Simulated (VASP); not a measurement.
```
FePt
1.0
    2.72747     0.00000     0.00000
    0.00000     2.79409     0.00000
    0.00000     0.00000     3.67695
Fe Pt
1 1
Cartesian
  0.00000   0.00000   0.00000
  1.44081   1.39704   1.83848
```
Starting moments (μB, in the order of the record's atoms Fe Pt): 3.0 0.0.

The base run (VASP): PBE GGA, plane waves, VASP's PBE PAW potentials (set 64). Settings: 400 eV cut-off, 12×12×9 Γ-centred mesh, first-order Methfessel-Paxton smearing of 0.10 eV, potentials Fe Pt.

One setting is varied; ΔE counts from the base run. The base run took about 70 core-seconds. Times come from single runs on busy shared machines, so they are rough: good to a factor of about 2.

Pressures at a finite cut-off, here 400 eV, hold a Pulay part, which wasn't tested here.

```tsv
setting	cost over the base run	electronic steps	bands	ΔE (meV/atom)	pressure (GPa)
NBANDS = 11	within a factor of 2	15	11	13.4	-0.20
base run	reference	15	15	0.0	0.20
NBANDS = 10	within a factor of 2	22	10	242.3	-7.86
NBANDS = 19	within a factor of 2	15	19	0.0	0.21
NBANDS = 30	about 2 times	15	30	0.0	…
```

Q: One entry is withheld; supply it.

A: 
- NBANDS = 30, pressure (GPa): 0.22

Left out are runs that failed, have no time on record or changed the cell.

The compound is FePt in the L1_0 structure. The cell was not relaxed at this level, it is distorted from the ideal structure.
